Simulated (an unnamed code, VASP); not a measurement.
**Two plane-wave programs on Hf2NF2**

```
Hf N F
1.0
     3.24470    0.00000    0.00000
    -1.62235    2.80999    0.00000
     0.00000    0.00000   34.00000
Hf N F
2 1 2
Direct
  0.33333 0.66667 0.53848
  0.66667 0.33333 0.46152
  0.00000 0.00000 0.50000
  0.00000 0.00000 0.57127
  0.00000 0.00000 0.42873
```

The cell was built by a generator and needn't be a form met in nature.

Alike in both runs: task single point; functional PBE; dispersion D3(BJ); k mesh 6 × 6 × 1; occupations gaussian, width 0.1 eV; no spin polarisation.

|  | VASP | unnamed code |
| --- | --- | --- |
| version | VASP 6.6.1 | unnamed code |
| potentials or method | VASP PAW PBE potentials, release 64 (Hf_pv, N, F) | scalar-relativistic, plane waves, PAW |
| plane-wave cutoff (eV) | 520 | 420 |
| valence electrons in the cell | 39 | 71 |

|  | VASP | unnamed code | unnamed code less VASP |
| --- | --- | --- | --- |
| gap on the k mesh at the Fermi level (eV) | none | none | - |
| rms of the force components (eV/Å) | 1.403 | 1.455 | +0.0518 |
| work function, face that differs most (eV) | 2.21 | 2.18 | -0.027 |

Atom by atom the forces differ by 0.060 eV/Å (rms over components). A gap of «none» marks a metal or a gap that the smearing closes. The two sets of potentials don't hold the same shells in valence.

Caveats: the k mesh is coarse (spacing up to 0.37 Å⁻¹), so the values aren't converged; an odd number of electrons without spin polarisation forces a metal; a magnetic or distorted state may lie lower. Spin-orbit coupling is left out, which matters for the levels of Hf.
